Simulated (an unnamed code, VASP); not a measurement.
# Ti2CClO (Ti2CCl2 MXene under Ti2CO2 MXene, AA'): VASP beside the unnamed code, part 2 of 2

Aim: how closely do two programs agree when they are given the same cell, functional and k mesh? The structure shown is the start of the unnamed-code relaxation below; VASP solves that cell, so the two are compared at the walk's first step.

VASP 6.6.1 and the unnamed code.

So far: The starting structure; the unnamed code: relaxation, PBEsol with D3(BJ).

## (3) VASP: single point, PBEsol with D3(BJ), start cell

Level of this step: PBEsol with D3(BJ), no spin polarisation; plane waves and PAW (Cl, Ti_sv, C, O) (VASP).

The same cell, functional, mesh and smearing now go to VASP, with its own data sets.

Lines of VASP's logs that name or quote its potential files are left out.

INCAR reads:

```
SYSTEM = Ti2CClO
PREC = Accurate
ENCUT = 520
EDIFF = 1E-06
NELM = 120
ISMEAR = -1
SIGMA = 0.05
LREAL = .FALSE.
ALGO = Normal
GGA = PS
IVDW = 12
NBANDS = 51
LASPH = .TRUE.
LORBIT = 11
LWAVE = .FALSE.
LCHARG = .FALSE.
ISIF = 2
LDIPOL = .TRUE.
IDIPOL = 3
DIPOL = 0.5 0.5 0.316
LVHAR = .TRUE.
GGA_COMPAT = .FALSE.
NELMDL = -8
KPAR = 2
```

POSCAR reads:

```
Ti2CClO
1.0
    3.1002400000      0.0000000000      0.0000000000
   -1.5501200000      2.6848870000      0.0000000000
    0.0000000000      0.0000000000     50.7293440000
Cl Ti C O
2 4 2 2
Direct
    0.3333332092      0.6666664184      0.1774121108
    0.6666666046      0.3333332092      0.2921703856
    0.6666666046      0.3333332092      0.2106775518
    0.3333332092      0.6666664184      0.2589049446
    0.6666666046      0.3333332092      0.3729571193
    0.0000000000      0.0000000000      0.4211845121
    0.0000000000      0.0000000000      0.2347912482
    0.3333332092      0.6666664184      0.3970708157
    0.0000000000      0.0000000000      0.3513077559
    0.6666666046      0.3333332092      0.4428338754
```

KPOINTS reads:

```
Automatic mesh
0
Gamma
12 12 1
0 0 0
```

PAW data sets: Cl, Ti_sv, C and O (PBE family, release 64).

Launch:

```bash
> mpirun -np 2 vasp_std
```

Numbers of over 12 decimals in the logs are rounded to 6 here.

The program printed:

```text
[banner, memory and clock lines left out]
running    2 mpi-ranks, on    1 nodes
 distrk:  each k-point on    1 cores,    2 groups
 distr:  one band on    1 cores,    1 groups

 POSCAR found type information on POSCAR ClTiC O
 POSCAR found :  4 types and      10 ions
|                                                                             |
|               ----> ADVICE to this user running VASP <----                  |
|                                                                             |
|     You enforced a specific xc type in the INCAR file but a different       |
|     [... a line on the potential file left out ...]
|     I HOPE YOU KNOW WHAT YOU ARE DOING!                                     |
|                                                                             |

 LDA part: xc-table for (Slater+PW92), standard interpolation
|                                                                             |
|           W    W    AA    RRRRR   N    N  II  N    N   GGGG   !!!           |
|           W    W   A  A   R    R  NN   N  II  NN   N  G    G  !!!           |
|           W    W  A    A  R    R  N N  N  II  N N  N  G       !!!           |
|           W WW W  AAAAAA  RRRRR   N  N N  II  N  N N  G  GGG   !            |
|           WW  WW  A    A  R   R   N   NN  II  N   NN  G    G                |
|           W    W  A    A  R    R  N    N  II  N    N   GGGG   !!!           |
|                                                                             |
|     One of the lattice vectors is very long (>50 A), but AMIN is rather     |
|     large. This can spoil convergence since charge sloshing might occur     |
|     along the long lattice vector. If problems with convergence are         |
|     observed, try to decrease AMIN to a smaller value (e.g. 0.01).          |
|     Note: This warning only applies if the self-consistency cycle is        |
|     used.                                                                   |
|                                                                             |

 POSCAR, INCAR and KPOINTS ok, starting setup
 FFT: planning ... GRIDC
 FFT: planning ... GRID_SOFT
 FFT: planning ... GRID
 WAVECAR not read
 entering main loop
       N       E                     dE             d eps       ncg     rms          rms(c)
DAV:   1     0.995488307945E+03    0.99549E+03   -0.40603E+04  2290   0.146E+03
DAV:   2     0.648198154387E+02   -0.93067E+03   -0.90266E+03  2257   0.435E+02
DAV:   3    -0.898819352091E+02   -0.15470E+03   -0.15161E+03  2835   0.167E+02
DAV:   4    -0.105302016250E+03   -0.15420E+02   -0.15383E+02  3017   0.488E+01
DAV:   5    -0.106753940931E+03   -0.14519E+01   -0.14517E+01  3033   0.126E+01
DAV:   6    -0.106802074480E+03   -0.48134E-01   -0.48132E-01  2924   0.270E+00
DAV:   7    -0.106805295171E+03   -0.32207E-02   -0.32207E-02  2996   0.508E-01
DAV:   8    -0.106805341012E+03   -0.45841E-04   -0.45840E-04  2956   0.833E-02    0.348E+01
DAV:   9    -0.121792937102E+03   -0.14988E+02   -0.25769E+02  2973   0.829E+01    0.548E+01
DAV:  10    -0.655741188776E+03   -0.53395E+03   -0.76277E+03  3415   0.132E+02    0.119E+02
DAV:  11    -0.247480711012E+03    0.40826E+03   -0.54343E+02  2472   0.121E+02    0.702E+01
DAV:  12    -0.610153702286E+02    0.18647E+03   -0.11485E+03  2876   0.600E+01    0.491E+01
DAV:  13    -0.958766814727E+02   -0.34861E+02   -0.34693E+02  2474   0.537E+01    0.240E+01
DAV:  14    -0.949862796609E+02    0.89040E+00   -0.98475E+01  2744   0.354E+01    0.194E+01
[...]
DAV:  45    -0.837140076303E+02    0.24791E-03   -0.49659E-04  2891   0.163E-01    0.268E-01
DAV:  46    -0.837140149488E+02   -0.73185E-05   -0.29898E-04  2812   0.107E-01    0.208E-01
DAV:  47    -0.837138600785E+02    0.15487E-03   -0.15513E-04  2937   0.834E-02    0.179E-01
DAV:  48    -0.837138272302E+02    0.32848E-04   -0.83122E-05  2393   0.572E-02    0.167E-01
DAV:  49    -0.837138516997E+02   -0.24470E-04   -0.49755E-05  2766   0.421E-02    0.146E-01
DAV:  50    -0.837138696016E+02   -0.17902E-04   -0.50002E-05  2636   0.374E-02    0.107E-01
DAV:  51    -0.837139050542E+02   -0.35453E-04   -0.11651E-05  2348   0.226E-02    0.938E-02
DAV:  52    -0.837139050054E+02    0.48864E-07   -0.57096E-06  2030   0.209E-02
   1 F= -.86189817E+02 E0= -.86179554E+02  d E =-.205247E-01
```

OUTCAR, selected parts (step 3):

```text
ion  position               nearest neighbor table
   1  0.333  0.667  0.177-   3 2.46   3 2.46   3 2.46
   2  0.667  0.333  0.292-   4 2.46   4 2.46   4 2.46
   3  0.667  0.333  0.211-   7 2.17   7 2.17   7 2.17   1 2.46   1 2.46   1 2.46
   4  0.333  0.667  0.259-   7 2.17   7 2.17   7 2.17   2 2.46   2 2.46   2 2.46
   5  0.667  0.333  0.373-   9 2.10   9 2.10   9 2.10   8 2.17   8 2.17   8 2.17
   6  0.000  0.000  0.421-  10 2.10  10 2.10  10 2.10   8 2.17   8 2.17   8 2.17
   7  0.000  0.000  0.235-   4 2.17   3 2.17   3 2.17   4 2.17   4 2.17   3 2.17
   8  0.333  0.667  0.397-   6 2.17   5 2.17   5 2.17   6 2.17   6 2.17   5 2.17
   9  0.000  0.000  0.351-   5 2.10   5 2.10   5 2.10
  10  0.667  0.333  0.443-   6 2.10   6 2.10   6 2.10

  LATTYP: Found a hexagonal cell.
 ALAT       =     3.1002400000
 C/A-ratio  =    16.3630377003

 Subroutine GETGRP returns: Found  6 space group operations
 (whereof  6 operations were pure point group operations)

The static configuration has the point symmetry C_3v.

 Found     19 irreducible k-points:

   k-points           NKPTS =     19   k-points in BZ     NKDIM =     19   number of bands    NBANDS=     51

   dimension x,y,z NGX =    24 NGY =   24 NGZ =  378
   dimension x,y,z NGXF=    48 NGYF=   48 NGZF=  756

   ENCUT  =  520.0 eV  38.22 Ry    6.18 a.u.   5.76  5.76 94.32*2*pi/ulx,y,z

   NELECT =      82.0000    total number of electrons

 k-points in reciprocal lattice and weights: Automatic mesh
   0.00000000  0.00000000  0.00000000       0.007
   0.08333333  0.00000000  0.00000000       0.042
   0.16666667 -0.00000000  0.00000000       0.042
   0.25000000 -0.00000000  0.00000000       0.042
   0.33333333  0.00000000  0.00000000       0.042
   0.41666667 -0.00000000  0.00000000       0.042
   0.50000000 -0.00000000  0.00000000       0.021
   0.08333333  0.08333333  0.00000000       0.042
   0.16666667  0.08333333  0.00000000       0.083
[...]
0.33333333  0.25000000  0.00000000       0.083
   0.33333333  0.33333333  0.00000000       0.014

 dipolmoment           0.000000      0.000000      0.150330 electrons x Angstroem

 average (electrostatic) potential at core
       1 -99.2185       2 -98.9134       3 -83.0897       4 -83.0940       5 -83.2058
       6 -83.1266       7 -56.3646       8 -55.7384       9 -76.7131      10 -76.5648

 E-fermi :  -1.8409

 k-point     1 :       0.0000    0.0000    0.0000
  band No.  band energies     occupation
    ...
     37      -3.4761      2.00000
     38      -2.6385      2.00000
     39      -2.1822      1.99783
     40      -2.1766      1.99758
     41      -2.1766      1.99758
     42      -1.7631      0.34814
     43      -1.7631      0.34813
     44      -1.2540      0.00002
     45      -1.2540      0.00002
     46      -0.5136      0.00000
    ...

 k-point     2 :       0.0833    0.0000    0.0000
  band No.  band energies     occupation
    ...
     37      -3.6342      2.00000
     38      -2.7823      2.00000
     39      -2.5427      2.00000
     40      -2.5157      2.00000
     41      -2.1311      1.99399
     42      -1.7839      0.48418
     43      -1.6226      0.02510
     44      -1.1401      0.00000
     45      -0.9422      0.00000
     46      -0.5420      0.00000
    ...

 k-point     3 :       0.1667   -0.0000    0.0000
  band No.  band energies     occupation
    ...
     37      -3.9146      2.00000
     38      -3.8057      2.00000
     39      -3.0069      2.00000
     40      -2.5893      2.00000
     41      -2.4321      1.99999
     42      -1.5826      0.01134
     43      -1.3006      0.00004
     44      -1.2829      0.00003
     45      -0.6160      0.00000
     46      -0.5722      0.00000
    ...

 Edisp (eV)   -2.47591

  Total      -9.27008    -9.27009   -12.12273    -0.00000     0.00000    -0.00000
  in kB     -35.17334   -35.17335   -45.99711    -0.00000     0.00000    -0.00000
  external pressure =      -38.78 kB  Pullay stress =        0.00 kB

  energy-cutoff  :      520.00
  volume of cell :      422.26
      direct lattice vectors                 reciprocal lattice vectors
     3.100240000  0.000000000  0.000000000     0.322555673  0.186227577  0.000000000
    -1.550120000  2.684887000  0.000000000     0.000000000  0.372455154  0.000000000
     0.000000000  0.000000000 50.729344000     0.000000000  0.000000000  0.019712457

 POSITION                                       TOTAL-FORCE (eV/Angst)
 -----------------------------------------------------------------------------------
      0.00000      1.78992      9.00000        -0.000000     -0.000000      0.187823
      1.55012      0.89496     14.82161         0.000000     -0.000000     -0.337669
      1.55012      0.89496     10.68753        -0.000000     -0.000000      1.933575
      0.00000      1.78992     13.13408        -0.000000     -0.000000     -1.558611
      1.55012      0.89496     18.91987         0.000000     -0.000000     -2.927758
      0.00000      0.00000     21.36641         0.000000      0.000000      3.486042
      0.00000      0.00000     11.91081         0.000000     -0.000000     -0.032458
      0.00000      1.78992     20.14314         0.000000      0.000000     -0.197793
      0.00000      0.00000     17.82161         0.000000     -0.000000      2.378818
      1.55012      0.89496     22.46467         0.000000     -0.000000     -2.931970
 -----------------------------------------------------------------------------------
    total drift:                                0.000000      0.003763     -0.002839

  FREE ENERGIE OF THE ION-ELECTRON SYSTEM (eV)
  ---------------------------------------------------
  free  energy   TOTEN  =       -86.1898167726 eV

  energy  without entropy=      -86.1692920792  energy(sigma->0) =      -86.17955443

 vacuum level on the upper side and lower side of the slab         5.538         2.286

 total charge
# of ion       s       p       d       tot
------------------------------------------
    1        1.596   3.529   0.000   5.126
    2        1.601   3.503   0.000   5.105
    3        2.177   6.184   1.965  10.326
    4        2.178   6.188   1.946  10.312
    5        2.192   6.230   1.779  10.200
    6        2.192   6.229   1.774  10.195
    7        0.875   1.495   0.000   2.370
    8        0.882   1.527   0.000   2.408
    9        1.570   3.345   0.000   4.915
   10        1.575   3.324   0.000   4.898
--------------------------------------------------
tot         16.837  41.555   7.463  65.856

[... 3 further parts left out ...]
```

## (4) Differences

Known differences besides the potentials themselves: the unnamed code cuts the interaction across the vacuum, VASP repeats the sheet with a dipole correction (LDIPOL); the unnamed code makes its cores anew for this functional, VASP keeps those of its PBE data sets; the unnamed code takes its cutoff from its data sets, VASP runs at 520 eV. Total energies have different zeros and are not compared.

Forces (eV/Å; atoms numbered as in POSCAR):

| atom | unnamed code x, y, z | VASP x, y, z |
| --- | --- | --- |
| Cl1 | 0.000, 0.000, 0.211 | 0.000, 0.000, 0.188 |
| Cl2 | 0.000, 0.000, -0.353 | 0.000, 0.000, -0.338 |
| Ti3 | 0.000, 0.000, 1.930 | 0.000, 0.000, 1.934 |
| Ti4 | 0.000, 0.000, -1.565 | 0.000, 0.000, -1.559 |
| Ti5 | 0.000, 0.000, -2.943 | 0.000, 0.000, -2.928 |
| Ti6 | 0.000, 0.000, 3.489 | 0.000, 0.000, 3.486 |
| C7 | 0.000, 0.000, -0.030 | 0.000, 0.000, -0.032 |
| C8 | 0.000, 0.000, -0.192 | 0.000, 0.000, -0.198 |
| O9 | 0.000, 0.000, 2.423 | 0.000, 0.000, 2.379 |
| O10 | 0.000, 0.000, -2.968 | 0.000, 0.000, -2.932 |

The forces differ by 12 meV/Å r.m.s., which is 1.0 % of the r.m.s. force of 1.174 eV/Å (both taken over all components). VASP's last cycles still show a density residual of 9e-03, so its state may not be settled. Where the cell holds vacuum, a pressure given here is an average over it and none of the material.

## (5) Summary of results

```json
{
  "r.m.s. force difference (single point, PBEsol with D3(BJ), start cell)": "1.0 % of the r.m.s. force"
}
```

In words: The r.m.s. force difference is 1.0 % of the r.m.s. force (single point, PBEsol with D3(BJ), start cell), within the 3 % picked in this series as the mark of a large difference. Such differences can come from data sets, numerical settings and the points named under the comparisons, not from the functional's error against experiment.

[Lines on the potential files, build, host, timing and source positions are cut from VASP's logs without a mark.]

[Logs are printed without paths, hosts, clocks, repeated set-up lines and the standing remarks that a program may print on its own settings, such as how far it seeks lower states.]

[Hosts, paths, dates, database ids (printed as entryN), source tags and the programs' standing remarks are cut or masked in the printed files.]

[VASP runs that did not converge can be left out without a line of their own.]
